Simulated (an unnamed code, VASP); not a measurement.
# InTe2: VASP beside the unnamed code, part 2 of 2

Wanted: the spread between two codes on one cell, functional and k mesh. The cell is generated by rule, not measured, and may not be a known phase. The cell is taken from a series of runs on this material, whose earlier steps may have relaxed, scaled, displaced or heated it; both programs get it as it stands.

VASP 6.6.1 and the unnamed code.

So far: Starting point; VASP: zone-centre phonons, PBEsol.

The structure was built from a prototype and need not be the compound's stable phase.

### Step 3. The unnamed code: zone-centre phonons, PBEsol

Level of this step: the unnamed code beside VASP: Kohn-Sham DFT, plane waves, PBEsol (unnamed code).

The unnamed code runs on its default PAW (the set named soft_2) files.

The same cell, functional, mesh and smearing now go to the unnamed code, which takes its cutoff from its data sets.

The input, input.yaml:

```yaml
crystal:
  lattice:
    - [0.0, 3.6101189642, 3.6101189642]
    - [3.6101189642, 0.0, 3.6101189642]
    - [3.6101189642, 3.6101189642, 0.0]
  atoms:
    - { symbol: In, position: [0.0, 0.0, 0.0] }
    - { symbol: Te, position: [0.75, 0.75, 0.75] }
    - { symbol: Te, position: [0.25, 0.25, 0.25] }
kpoints:
  mp_grid: { grid: [10, 10, 10] }
hamiltonian:
  xc: pbesol
scf:
  occupations: { method: methfessel_paxton, width: 0.15 }
output:
  eigenvalues: true
phonons:
  method: dfpt
  qmesh: [2, 2, 2]
  temperatures: { t_max: 1000, t_step: 50 }
  qpath:
    path:
      - [[0.0, 0.0, 0.0], [0.5, 0.0, 0.5], [0.625, 0.25, 0.625]]
      - [[0.375, 0.375, 0.75], [0.0, 0.0, 0.0], [0.5, 0.5, 0.5], [0.5, 0.25, 0.75], [0.5, 0.0, 0.5]]
    npoints: 10
```

Started as:

```console
> dft run input.yaml --threads 4 --pin off --max-ram 8192MiB --backend cpu --events-out ev --progress --plain --runs-dir out
```

Numbers of over 12 decimals in the logs are rounded to 6 here.

The program printed:

```text
Engine: dft, aarch64-unknown-linux-gnu
Pseudopotentials: kind: paw
Pseudopotential: In, paw, valence charge 13, recommended cutoff 420 eV (normal), In.paw
Pseudopotential: Te, paw, valence charge 16, recommended cutoff 420 eV (normal), Te.paw
Functional definition: PBEsol
  exchange = pbesol_x
  correlation = pbesol_c
Crystal: 3 atoms, lattice volume = 94.101 Å³
Basis set: ecut = 420 eV, 1837 PW (Γ), exchange–correlation on 72×72×72 points (8 copies of the dense FFT grid, shifted against one another)
Bands: 27, of which v1, the nominal top of the filled ones, is band 23 counted from 1 (22 counted from 0)
Symmetry: 48 space group operations
k-points: 47 of 1000
Non-local potential: In, projectors of the file, l = 0: 2, l = 1: 2, l = 2: 2, l = 3: 2
Non-local potential: Te, projectors of the file, l = 0: 2, l = 1: 2, l = 2: 2, l = 3: 2
PAW form: soft (Blöchl's): semilocal exchange-correlation on the pseudo side does not see the compensation charge
PAW frozen core: In, regenerated for the run's functional, and the local potential with it (the file was generated under x = pbe(κ = 0.804, μ = 0.219515), c = pbe(β = 0.066725))
PAW frozen core: Te, regenerated for the run's functional, and the local potential with it (the file was generated under x = pbe(κ = 0.804, μ = 0.219515), c = pbe(β = 0.066725))
PAW one-centre angular grid: In, 590 points (default); XC on 64 Gauss nodes
PAW one-centre angular grid: Te, 590 points (default); XC on 64 Gauss nodes
Initial density: superposition of atomic densities (neutral atoms: chi_scale 0, normalization atom), corrected by the library's trained network
Initial wavefunctions: pseudopotential atomic-orbital guess
Functional: x = pbesol(κ = 0.804, μ = 0.123457), c = pbesol(β = 0.046)
SCF iter   1: F=—  HF=-19327.946222 eV  |F-HF|=—  |Δ(HF+E_count)|=         —  Δρ=2.01e-3  dr2=3.75e-3  ethr=1.77e-3  ⟨swp⟩=6.1  Hψ=5448  notcnv=0
preconditioner: auto → LDOS  [metal: Δε(μ)=0.017 eV  Ē_g=11.709 eV  σ=0.150 eV  W_gap=0.09  n_scr=14 (ndim 8)  ℏωp=19.1 eV  f_vac=0.059  D(μ)=2.78/eV (n_scr^D=14)  β→1.0]
SCF iter   2: F=—  HF=-19327.942931 eV  |F-HF|=—  |Δ(HF+E_count)|=   3.29e-3  S|Δr|=    0.00e0  Δρ=8.76e-4  dr2=4.89e-4  ethr=8.34e-6  ⟨swp⟩=2.0  Hψ=2283  notcnv=0
SCF iter   3: F=—  HF=-19327.942822 eV  |F-HF|=—  |Δ(HF+E_count)|=   1.08e-4  S|Δr|=    0.00e0  Δρ=3.21e-4  dr2=1.04e-4  ethr=1.09e-6  ⟨swp⟩=2.0  Hψ=1810  notcnv=0
SCF iter   4: F=—  HF=-19327.942798 eV  |F-HF|=—  |Δ(HF+E_count)|=   2.44e-5  S|Δr|=    0.00e0  Δρ=7.34e-5  dr2=8.26e-6  ethr=2.32e-7  ⟨swp⟩=2.0  Hψ=1775  notcnv=0
SCF iter   5: F=—  HF=-19327.942801 eV  |F-HF|=—  |Δ(HF+E_count)|=   3.13e-6  S|Δr|=    0.00e0  Δρ=2.00e-5  dr2=5.13e-7  ethr=1.84e-8  ⟨swp⟩=2.1  Hψ=1863  notcnv=0
SCF iter   6: F=—  HF=-19327.942801 eV  |F-HF|=—  |Δ(HF+E_count)|=   2.73e-7  S|Δr|=    0.00e0  Δρ=2.52e-6  dr2=1.23e-8  ethr=1.14e-9  ⟨swp⟩=2.0  Hψ=1871  notcnv=0
SCF iter   7: F=—  HF=-19327.942801 eV  |F-HF|=—  |Δ(HF+E_count)|=   1.78e-9  S|Δr|=    0.00e0  Δρ=1.19e-6  dr2=8.31e-10  ethr=2.74e-11  ⟨swp⟩=2.0  Hψ=2345  notcnv=0
SCF iter   8: F=—  HF=-19327.942801 eV  |F-HF|=—  |Δ(HF+E_count)|=  6.95e-10  S|Δr|=    0.00e0  Δρ=1.69e-7  dr2=1.75e-11  ethr=1.85e-12  ⟨swp⟩=2.0  Hψ=2337  notcnv=0
SCF iter   9: F=-19327.942801 eV  HF=-19327.942801 eV  |F-HF|=7.28e-12  |Δ(HF+E_count)|=  1.09e-11  S|Δr|=    0.00e0  Δρ=7.30e-8  dr2=3.52e-12  ethr=1.00e-12  ⟨swp⟩=6.2  Hψ=5586  notcnv=0
SCF 1 converged in 9 iterations: F = -19327.942801 eV  dr2 = 3.52e-12
  greatest PAW one-centre occupation: 0.998 electrons in one spin orbital (limit 2), on the Te atom at site 2 (counted from 0), in its partial waves of l = 2
phonons: the bands overlap, so this run is a metal and interpolates without the dipole-dipole term. If the crystal is really an insulator or semiconductor, its LO-TO splitting is missing
NSCF: frozen V_eff on 47 k-points
NSCF: frozen V_eff on 102 k-points
DFPT response loops at q = (0, 0, 0) (fractional): preconditioner auto → Kerker (q_TF=auto, 2.413 Å⁻¹) (partly filled bands, converged f_vac=0.064); β = 1.00, the filter's whole step (`scf.mixing.beta` (0.50) is not read by the response loops under this deck's `scf.mixing.preconditioner`; to damp them name `kerker` or `kerker_dos`, under which they read `scf.mixing.beta`, and type it under 1.00, their step now; both keys bind the ground state too); Broyden in place of MSR1
NSCF: frozen V_eff on 564 k-points
DFPT response loops at q = (0, 0, -0.5) (fractional): mixed as the last ones told, above
NSCF: frozen V_eff on 342 k-points
DFPT response loops at q = (0, -0.5, -0.5) (fractional): mixed as the last ones told, above
SCF converged after 9 iterations
Stability not checked: this state was not tested for a lower state beside it, because cold or Methfessel-Paxton smearing, or corrected tetrahedra, fill the levels in a way that the test cannot read (fill_not_monotonic; see scf.lower_state_search)
Free energy (F): -19327.942801 eV
Harris-Foulkes:  -19327.942801 eV  (|F-HF|=7.28e-12)
Internal energy: -19327.942405 eV  (E = F + TS)
E sigma→0 (E₀):  -19327.942702 eV
Entropy (-TS):   -0.000396 eV (-0.132 meV/atom)
Fermi energy:    8.931961 eV
--- Per-component energies (eV) ---
  E_band       = -558.741079
  E_kinetic    = 603.892338
  E_local      = -3729.818995  (includes V_loc(G=0)·N_el)
  E_nonlocal   = -247.432166
  E_hartree    = 2091.849528
  E_xc         = -459.991484
  E_vxc        = -307.775296  (∫ρ·V_xc dr)
  E_paw        = -13252.274065  (= ΣΔE_a)
  E_vpaw       = -1061.305425  (= ΣTr[D̂ρ^β])
  E_aug_tail   = -0.000438  (compensation charges beyond the density's cutoff)
  E_ewald      = -4335.152656
  E_core_change = 0.985533  (= ΣΔE_core)
  E_smearing   = -0.000396  (= −TS)
  E_closure    = 0.000000  (closes the sum)
  Σ components = -19327.942801   (vs F -19327.942801, Δ=0.00e0)
--- Band table (eV; the first three rows and the last of 47) ---
  k-point 0: bands = [... 19 lower, 6.1055, 6.7876, 7.8434, 7.8434, 7.8434, 10.8015, 10.8015, 10.8015]
  k-point 1: bands = [... 19 lower, 6.0773, 6.4091, 7.7624, 7.7624, 8.6421, 10.8917, 10.9064, 10.9064]
  k-point 2: bands = [... 19 lower, 6.0178, 6.3649, 7.5372, 7.5372, 9.5069, 11.2650, 11.2650, 11.5270]
  k-point 46: bands = [... 19 lower, 5.7559, 7.1169, 8.8886, 9.6922, 9.8775, 12.0331, 13.5702, 13.9978]
--- Phonons (Γ-DFPT): 2 representative perturbations + reference (Σ response iterations 6) ---
  ASR residual: 1.111e-4 → 0.000e0 eV/Å²; symmetrization residual: 6.724e-5 eV/Å²
  ASR residual per site (eV/Å²): 3.92e-5 1.11e-4 1.11e-4
  Γ frequencies (cm⁻¹): -24.73 -24.73 -24.73 0.00 0.00 0.00 84.48 84.48 84.48
--- Phonons (arbitrary-q DFPT): 3 irreducible q on the 2×2×2 mesh ---
  q = [0.0000, 0.0000, 0.0000] (star 1, of the zone-centre solve; hermiticity 6.47e-5, symmetrization 3.62e-11): -24.73 -24.73 -24.73 -0.00 0.00 0.00 84.48 84.48 84.48
  q = [0.0000, 0.0000, -0.5000] (star 4, 2 solved perturbations on 282 of 1000 k-point pairs; hermiticity 1.08e-5, symmetrization 5.69e-7): -58.49 -40.64 -40.64 -29.53 44.95 44.95 88.29 88.29 92.33
  q = [0.0000, -0.5000, -0.5000] (star 3, 4 solved perturbations in 546 linear systems a pass and spin channel, the states on 171 of 1000 k-point pairs; hermiticity 5.37e-5, symmetrization 2.26e-9): -85.12 -59.37 -59.37 -29.62 -29.62 54.43 72.55 101.50 101.50
  sum rule: each row above includes the acoustic sum rule's correction from the zone centre's row sums; it moved no ω² by more than (0.49 cm⁻¹)²
  mesh force constants: q→R imaginary residual 6.45e-17; ASR residual 1.111e-4 → 0.000e0 eV/Å²; symmetrization residual 1.332e-15 eV/Å²
  interpolated dispersion: 62 rows × 9 modes
  density of states and harmonic sums: on the 16×16×16 q-mesh, interpolated from the force constants of a 2×2×2 supercell (no non-analytic term)
  largest difference from the sums on the solved wave vectors: F 2.05e-1 eV, S 2.51e-4 and C_V 4.84e-5 eV/K
  zero-point energy: 0.020755 eV/cell   skipped modes (ω ≤ 0): 589, of them read as no rigid motion or as one in doubt: 586 (4.086e0 modes/cell left out, lowest -85.12 cm⁻¹)   left out of the sums: 4.54e-1 of the cell's modes: C_V's classical limit lies that fraction below 3 k_B per atom; for a crystal, a wire or a layer, F and S can be off by more, and a phonons.interpolated_qmesh denser along its periods is the remedy for the sampling
```

Wall time 98 s (4 threads of Arm Neoverse V2, shared host); peak memory 2 GiB.

The column dr2 measures how far the density is from self-consistency, as an energy; F and HF (Harris–Foulkes) agree once it is small.

### Step 4. Differences

Known differences besides the potentials themselves: VASP's run holds the zone centre alone; the data sets hold 45 valence electrons in the unnamed code (on its default PAW (the set named soft_2) files) and 25 in VASP; the cutoff is 420 eV in the unnamed code and 500 eV in VASP; the unnamed code makes its cores anew for this functional, VASP keeps those of its PBE data sets. Total energies have different zeros and are not compared.

Compared:

```tsv
quantity	unnamed code	VASP	difference
optical mode 1 to 3 (imaginary, printed as negative) (cm⁻¹)	-24.7	-20.2	-4.5
optical mode 4 to 6 (cm⁻¹)	84.5	84.3	+0.26 %
```

Modes are paired by rising frequency, not by their patterns, so a pair may set unlike modes beside each other; they are those without the splitting of longitudinal modes.

### Step 5. Results

```json
{
 "r.m.s. difference of the optical zone-centre modes, each program's sorted by frequency (zone-centre phonons, PBEsol)": "3.2 cm⁻¹"
}
```

**Reading.** The r.m.s. difference of the optical zone-centre modes, each program's sorted by frequency is 3.2 cm⁻¹ (zone-centre phonons, PBEsol). The data sets hold unlike numbers of valence electrons (45 in the unnamed code and 25 in VASP), so part of the differences may come from the potentials. How closely two codes agree says nothing of how well the functional describes the real material.

[Lines on the potential files, build, host, timing and source positions are cut from VASP's logs without a mark.]

[Logs are printed without paths, hosts, clocks, repeated set-up lines and the standing remarks that a program may print on its own settings, such as how far it seeks lower states.]

[Hosts, paths, dates, database ids (printed as entryN), source tags and the programs' standing remarks are cut or masked in the printed files.]

[VASP runs that did not converge can be left out without a line of their own.]
